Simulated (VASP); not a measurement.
Computed with r2SCAN meta-GGA, VASP's PBE PAW potentials (set 64) (plane waves; VASP).

The input files of a VASP run:

**INCAR**
```
# general
SYSTEM  = ZrC
PREC    = Accurate
ENCUT   = 600   # plane-wave cut-off (eV)
LREAL   = .FALSE.   # projection in real space or not
LASPH   = .TRUE.

# electronic loop
EDIFF   = 1E-7   # SCF stop (eV)
NELM    = 100   # most electronic steps
ALGO    = Normal
LMAXMIX = 4
LMIXTAU = .TRUE.

# smearing
ISMEAR  = 1   # Methfessel-Paxton
SIGMA   = 0.1   # width (eV)

# functional
METAGGA = R2SCAN

# ions
IBRION  = 2
NSW     = 40   # most ionic steps
ISIF    = 3   # ions, shape and volume
EDIFFG  = -0.01
PSTRESS = 150

# output
LWAVE   = .FALSE.
LCHARG  = .FALSE.
```

File KPOINTS:
```
kpoints
0
G
12 12 12
0 0 0
```

**POSCAR**
```
ZrC
1.0
  0.0000000000   2.3566833240   2.3566833240
  2.3566833240   0.0000000000   2.3566833240
  2.3566833240   2.3566833240   0.0000000000
Zr C
1 1
Direct
  0.0000000000   0.0000000000   0.0000000000
  0.5000000000   0.5000000000   0.5000000000
```

POTCAR, in this order: Zr_sv C (PBE.64 set). Program: vasp_std.

Energy and stress use the plane-wave basis of the starting cell.

Question: Estimate the energy per atom (σ→0), volume per atom, band gap (on the k-mesh).

Answer: 
energy per atom (σ→0): -17.329 eV/atom
band gap (on the k-mesh): none (metal, semimetal or under 0.01 eV)
volume per atom: 12.35 Å³/atom

OSZICAR:
```
...
DAV:   2    -0.346584129440E+02    0.34118E-03   -0.12006E-03  1756   0.438E-01    0.877E-02
DAV:   3    -0.346583600042E+02    0.52940E-04   -0.43845E-04  2188   0.208E-01    0.371E-02
DAV:   4    -0.346583733761E+02   -0.13372E-04   -0.37379E-05  1984   0.669E-02    0.181E-02
DAV:   5    -0.346583809318E+02   -0.75557E-05   -0.96853E-06  2524   0.218E-02    0.123E-02
DAV:   6    -0.346583880903E+02   -0.71585E-05   -0.45477E-06  2816   0.211E-02    0.243E-03
DAV:   7    -0.346583871120E+02    0.97829E-06   -0.20989E-06  2408   0.145E-02    0.178E-03
DAV:   8    -0.346583871459E+02   -0.33896E-07   -0.37388E-08  1028   0.199E-03
   4 F= -.32346279E+02 E0= -.32346251E+02  d E =-.735954E-01
```

The compound is ZrC in the rock salt structure. This run relaxes it under an external pressure of 15 GPa. Symmetry was kept, so distortions that lower it aren't found.
